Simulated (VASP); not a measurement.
Level of theory: PBE GGA, VASP's PBE PAW potentials (set 64) (plane waves; VASP 6.6.1).

The input files of a VASP run:

File KPOINTS:
```
Automatic mesh
0
Gamma
8 8 1
0 0 0
```

POSCAR:
```
AuAl2(111) slab
1.0
  4.2825520718   0.0000000000   0.0000000000
 -2.1412755312   3.7087990031   0.0000000000
  0.0000000000   0.0000000000  25.6311736921
Al Au
6 3
direct
  0.6666670000   0.3333330000   0.3345496944
  0.3333330000   0.6666670000   0.4654913856
  0.0000000000   0.0000000000   0.3968624503
  0.0000000000   0.0000000000   0.6031375497
  0.6666670000   0.3333330000   0.5345086144
  0.3333330000   0.6666670000   0.6654503056
  0.3333330000   0.6666670000   0.3630080963
  0.0000000000   0.0000000000   0.5000000000
  0.6666670000   0.3333330000   0.6369919037
```

**INCAR**
```
! general
SYSTEM  = AuAl2(111) slab
PREC    = Normal
ENCUT   = 400   ! plane-wave cut-off (eV)
LREAL   = F   ! projection in real space or not
LASPH   = T

! electronic loop
EDIFF   = 1E-6   ! SCF stop (eV)
NELM    = 100
NELMIN  = 4
ALGO    = Normal
LMAXMIX = 6   ! l cut-off of mixed one-centre charges

! smearing
ISMEAR  = 1   ! Methfessel-Paxton
SIGMA   = 0.1   ! width (eV)

! functional
GGA     = PE

! output
LWAVE   = F
LCHARG  = F
LORBIT  = 11   ! lm-projected
LVHAR   = T

! other
LDIPOL  = T
IDIPOL  = 3
DIPOL   = 0.5 0.5 0.5
```

POTCAR, in this order: Al Au (PBE.64 set). Program: vasp_std. Read from the step before: WAVECAR.

The resulting files:

**OSZICAR**
```
       N       E                     dE             d eps       ncg     rms          rms(c)
DAV:   1    -0.339966383741E+02   -0.33997E+02   -0.36389E-05   684   0.459E-02    0.913E-03
DAV:   2    -0.339966339315E+02    0.44425E-05   -0.20012E-05   622   0.447E-02    0.284E-03
DAV:   3    -0.339966337880E+02    0.14351E-06   -0.15637E-06   476   0.795E-03    0.158E-03
DAV:   4    -0.339966336969E+02    0.91170E-07   -0.44828E-07   366   0.518E-03
   1 F= -.33996634E+02 E0= -.33996990E+02  d E =0.106936E-02
```

OUTCAR:
```
------------------------ aborting loop because EDIFF is reached ----------------------------------------
  FORCE on cell =-STRESS in cart. coord.  units (eV):
  Direction    XX          YY          ZZ          XY          YZ          ZX
  --------------------------------------------------------------------------------------
  Total       -0.4288352     -0.4288352      0.0581962     -0.0000001     -0.0000000      0.0000000
  in kB       -1.6877051     -1.6877052      0.2290343     -0.0000002     -0.0000000      0.0000000
  external PRESSURE =      -1.0487920 kB  Pullay stress =       0.0000000 kB
  volume of cell :      407.10
      direct lattice vectors                 reciprocal lattice vectors
     4.282552072  0.000000000  0.000000000     0.233505625  0.134814500  0.000000000
    -2.141275531  3.708799003  0.000000000     0.000000000  0.269629063  0.000000000
     0.000000000  0.000000000 25.631173692     0.000000000  0.000000000  0.039014991
 POSITION                                       TOTAL-FORCE (eV/Angst)
 -----------------------------------------------------------------------------------
      2.14128      1.23627      8.57490         0.000000      0.000000     -0.004919
     -0.00000      2.47253     11.93109         0.000000      0.000000      0.015824
      0.00000      0.00000     10.17205         0.000000     -0.000000     -0.001346
      0.00000      0.00000     15.45912         0.000000      0.000000      0.001346
      2.14128      1.23627     13.70008         0.000000     -0.000000     -0.015824
     -0.00000      2.47253     17.05627         0.000000      0.000000      0.004919
     -0.00000      2.47253      9.30432        -0.000000     -0.000000     -0.011961
      0.00000      0.00000     12.81559         0.000000      0.000000      0.000000
      2.14128      1.23627     16.32685        -0.000000      0.000000      0.011961
 -----------------------------------------------------------------------------------
    total drift:                                0.000000      0.000000      0.000000
  FREE ENERGIE OF THE ION-ELECTRON SYSTEM (eV)
  ---------------------------------------------------
  free  energy   TOTEN  =       -33.9966336969 eV

  energy  without entropy=      -33.9977030590  energy(sigma->0) =      -33.99699015

 total charge

# of ion       s       p       d       tot
------------------------------------------
    1        0.461   0.299   0.000   0.759
    2        0.399   0.338   0.000   0.737
    3        0.401   0.345   0.000   0.746
    4        0.401   0.345   0.000   0.746
    5        0.399   0.338   0.000   0.737
    6        0.461   0.299   0.000   0.759
    7        0.748   0.597   8.563   9.909
    8        0.744   0.649   8.552   9.945
    9        0.748   0.597   8.563   9.909
--------------------------------------------------
tot          4.763   3.807  25.679  34.249
```
(Selected blocks of OUTCAR.)

File OUTCAR:
```
 val. band max:        0.6058669787   @ k =   0.2500   0.2500   0.0000

 cond. band min:       0.6427395937   @ k =   0.1250   0.1250   0.0000


 Fermi energy:         0.6157233435

 k-point     1 :       0.0000    0.0000    0.0000
  band No.  band energies     occupation
      1      -9.5580      2.00000
      2      -8.8729      2.00000
      3      -8.0567      2.00000
      4      -5.9068      2.00000
      5      -5.8368      2.00000
      6      -5.7971      2.00000
      7      -5.7971      2.00000
      8      -5.6780      2.00000
      9      -5.6780      2.00000
     10      -5.6455      2.00000
     11      -5.6455      2.00000
     12      -4.9359      2.00000
     13      -4.9359      2.00000
     14      -4.6785      2.00000
     15      -4.6785      2.00000
     16      -4.6371      2.00000
     17      -4.6371      2.00000
     18      -4.5648      2.00000
     19      -3.6529      2.00000
     20      -1.9321      2.00000
     21       0.2660      2.00001
     22       1.3218     -0.00000
     23       1.3218     -0.00000
     24       2.2550     -0.00000
     25       2.2550     -0.00000
     26       2.9345      0.00000
     27       3.0159      0.00000
     28       3.1707      0.00000
     29       3.1707      0.00000
     30       3.4055      0.00000

 k-point     2 :       0.1250    0.0000    0.0000
  band No.  band energies     occupation
      1      -9.3788      2.00000
      2      -8.6908      2.00000
      3      -7.8710      2.00000
      4      -6.0035      2.00000
      5      -5.9535      2.00000
      6      -5.8224      2.00000
      7      -5.7423      2.00000
      8      -5.6605      2.00000
      9      -5.6060      2.00000
     10      -5.5678      2.00000
     11      -5.5590      2.00000
     12      -4.9648      2.00000
     13      -4.9495      2.00000
     14      -4.7535      2.00000
     15      -4.7001      2.00000
     16      -4.6770      2.00000
     17      -4.6358      2.00000
     18      -4.5270      2.00000
...
```

Unless said otherwise, spin-orbit coupling is left out, though it shifts the bands of the heavy elements here.

The cell is a thin slab with vacuum, built from AuAl2 (fluorite): (111) face.
